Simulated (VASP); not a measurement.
# BiB2N with TPSS + TS: from relaxation to properties

Wanted: the relaxed cell of BiB2N and its properties. The steps: rough relaxation of the start cell, relaxing cell and atoms (TPSS + TS) and second relaxation. The cell is invented: it takes the structure of COD entry 9008835, BP (space group 216 there), with some of its atoms replaced by other elements, volume scaled by an estimate. It may not be a known or stable phase. The atoms of the start are displaced at random from the sites of a P-4m2 cell.

Main program and level: VASP 6.6.1; TPSS with TS; plane waves and PAW (Bi_d, N, B); invented cell.

## Step 1: The starting structure

Before any relaxation, the start is as follows. Symmetry: P1, No. 1, triclinic system. Conventional cell: a = 3.101 Å, b = 3.101 Å, c = 4.385 Å, α = 90.00°, β = 90.00°, γ = 90.00°. Nearest to Bi lie 4 B at 1.88 to 1.91 Å. N has 4 B at 1.88 to 1.91 Å nearest. Nearest to B lie 2 Bi at 1.88 to 1.91 Å and 2 N at 1.88 to 1.91 Å. Nearest to B lie 2 Bi at 1.89 to 1.91 Å and 2 N at 1.90 to 1.91 Å. It derives from BP. it takes the structure of COD entry 9008835, BP (space group 216 there), with some of its atoms replaced by other elements, volume scaled by an estimate. Farther neighbours and most contacts between anions are not listed.

Structure file:

```
Bi N B
1.0
     3.10092    0.00000    0.00000
     0.00000    3.10092    0.00000
     0.00000    0.00000    4.38536
Bi N B
1 1 2
Direct
  0.50471 0.50005 0.00175
  0.99751 0.99518 0.49958
  0.99827 0.50001 0.25104
  0.49890 0.00380 0.75107
```

## Step 2: Rough relaxation of the start cell

The start is only an estimate, so a cheap relaxation brings it near a minimum before any careful run. TPSS is an older meta-GGA. A dispersion term adds the long-range attraction that semilocal functionals lack. The Tkatchenko-Scheffler scheme scales free-atom polarisabilities by Hirshfeld volumes.

File INCAR:

```
SYSTEM = BiB2N
PREC = Normal
ENCUT = 520
EDIFF = 1E-05
NELM = 60
ISMEAR = 0
SIGMA = 0.05
LREAL = .FALSE.
ALGO = Normal
METAGGA = TPSS
IVDW = 20
LASPH = .TRUE.
NBANDS = 19
LORBIT = 11
LWAVE = .FALSE.
LCHARG = .FALSE.
KPAR = 2
IBRION = 2
NSW = 40
ISIF = 3
EDIFFG = -0.04
```

File POSCAR:

```
BiB2N
1.0
    3.1009210000      0.0000000000      0.0000000000
    0.0000000000      3.1009210000      0.0000000000
    0.0000000000      0.0000000000      4.3853640000
Bi N B
1 1 2
Direct
    0.5047100000      0.5000480000      0.0017490000
   -0.0024930000     -0.0048170000      0.4995780000
   -0.0017270000      0.5000070000      0.2510380000
    0.4988970000      0.0038010000      0.7510710000
```

File KPOINTS:

```
Automatic mesh
0
Gamma
5 5 4
0 0 0
```

PAW data sets: Bi_d, N and B (PBE family, release 64).

Run with:

```bash
$ mpirun -np 2 vasp_std
```

Numbers of over 12 decimals in the logs are rounded to 6 here.

What it wrote:

```text
[banner, memory and clock lines left out]
running    2 mpi-ranks, on    1 nodes
[...]
|                                                                             |
|               ----> ADVICE to this user running VASP <----                  |
|                                                                             |
|     You enforced a specific xc type in the INCAR file but a different       |
|     [... a line on the potential file left out ...]
|     I HOPE YOU KNOW WHAT YOU ARE DOING!                                     |
|                                                                             |

 LDA part: xc-table for (None), standard interpolation
 POSCAR, INCAR and KPOINTS ok, starting setup
[...]
entering main loop
       N       E                     dE             d eps       ncg     rms          rms(c)
DAV:   1     0.231159877196E+03    0.23116E+03   -0.14330E+04  1949   0.172E+03
DAV:   2     0.715559895405E+01   -0.22400E+03   -0.21561E+03  2012   0.426E+02
DAV:   3    -0.122414114089E+02   -0.19397E+02   -0.18797E+02  2428   0.127E+02
DAV:   4    -0.127759913771E+02   -0.53458E+00   -0.53216E+00  2462   0.194E+01
[...]
DAV:  12    -0.188319144233E+02   -0.33080E-03   -0.17409E-03  2341   0.348E-01    0.478E-02
DAV:  13    -0.188319017031E+02    0.12720E-04   -0.36232E-05  2594   0.805E-02    0.254E-02
DAV:  14    -0.188319001274E+02    0.15757E-05   -0.34355E-05  2046   0.432E-02
 augmentation electrons   25.980635
 total        electrons   25.980635
 augmentation electrons   106.252804699281
 total        electrons   106.252804699281
 augmentation electrons   5.796746
 soft         electrons   20.183887
 total        electrons   25.980633
 translations:           2           2           2
   1 F= -.20258630E+02 E0= -.20258407E+02  d E =-.202586E+02
[... from here on, the cycles between the ionic steps are left out ...]
   2 F= -.21557152E+02 E0= -.21555579E+02  d E =-.129852E+01
   4 F= -.25260040E+02 E0= -.25258870E+02  d E =-.500141E+01
   7 F= -.25613628E+02 E0= -.25613174E+02  d E =-.317714E+00
  10 F= -.25896966E+02 E0= -.25895311E+02  d E =-.198762E+00
  13 F= -.26233836E+02 E0= -.26232367E+02  d E =-.535632E+00
[...]
|     The electronic self-consistency was not achieved in the given           |
[...]
|     The electronic self-consistency was not achieved in the given           |
  16 F= -.26381003E+02 E0= -.26379817E+02  d E =-.140505E+00
  19 F= -.26425263E+02 E0= -.26423982E+02  d E =-.184764E+00
  22 F= -.26622393E+02 E0= -.26621790E+02  d E =-.997746E-01
  25 F= -.26781843E+02 E0= -.26780833E+02  d E =-.103035E+00
  28 F= -.27288755E+02 E0= -.27288191E+02  d E =-.261590E+00
  31 F= -.27681502E+02 E0= -.27681236E+02  d E =-.392746E+00
  34 F= -.28060554E+02 E0= -.28059921E+02  d E =-.125322E+00
  37 F= -.28563497E+02 E0= -.28562630E+02  d E =-.454907E+00
  39 F= -.28811306E+02 E0= -.28810453E+02  d E =-.218451E+00
  40 F= -.28903212E+02 E0= -.28901875E+02  d E =-.310357E+00
[...]
opt :   0.6558  next Energy=   -28.906394 (dE=-0.314E+00)
```

Elapsed: 16 min, on 2 MPI ranks of Intel Xeon 6975P-C (Granite Rapids), shared host; peak memory 0.34 GiB.

The logs omit lines about the potential files and the build; timing stands in the text.

Parts of OUTCAR (step 2):

```text
 k-point     1 :       0.0000    0.0000    0.0000
  band No.  band energies     occupation
    ...
      8      -1.8242      2.00000
      9      -1.2219      2.00000
     10       0.4987      2.00000
     11       1.3565      2.00000
     12       5.1477      2.00000
     13       7.2549      0.00000
     14       9.3619      0.00000
     15      10.0835      0.00000
     16      11.3665      0.00000
     17      11.8265      0.00000
    ...

  Hirshfeld charges:
            ion         q(e)
   ------------------------------
      1     Bi       0.12147611
      2     N       -0.21497023
      3     B        0.06146560
      4     B        0.03202852

  Number of pair interactions contributing to vdW energy:   92200

  Edisp (eV):   -1.16128

  Total      -3.57449    -0.64324    -1.97808    -2.00834     0.33828     0.41512
  in kB    -100.90140   -18.15764   -55.83781   -56.69174     9.54901    11.71799
  external pressure =      -58.30 kB  Pullay stress =        0.00 kB

 POSITION                                       TOTAL-FORCE (eV/Angst)
 -----------------------------------------------------------------------------------
      1.48226      1.57088      0.04063        -0.036265      0.034157     -0.388373
      3.34234     -0.15872      2.64768        -0.215380     -0.633011      0.981469
      0.23810      1.54455      2.76059         0.492847      0.042341      0.047514
      1.82176      1.99987      3.23249        -0.241201      0.556514     -0.640611
 -----------------------------------------------------------------------------------
    total drift:                                0.005462      0.000321      0.021738

  FREE ENERGIE OF THE ION-ELECTRON SYSTEM (eV)
  ---------------------------------------------------
  free  energy   TOTEN  =       -28.9032122009 eV

  energy  without entropy=      -28.9005380270  energy(sigma->0) =      -28.90187511

[... 19 further parts left out ...]
[key lines of the parts left out:]
E-fermi :   6.6731
```

The relaxation used up its NSW steps before forces and stress met EDIFFG.

The next step goes on from the cell that it reached.

(Part 1 of 2 ends here.)

[Lines on the potential files, build, host, timing and source positions are cut from VASP's logs without a mark.]

[Logs are printed without paths, hosts, clocks, repeated set-up lines and the standing remarks that a program may print on its own settings, such as how far it seeks lower states.]

[Hosts, paths, dates, database ids (printed as entryN), source tags and the programs' standing remarks are cut or masked in the printed files.]

[A measured line is paired with the nearest computed mode of its activity, which favours agreement.]

[In band tables of VASP the shares of atoms and orbitals are scaled to a sum of 1 inside the atoms' spheres.]
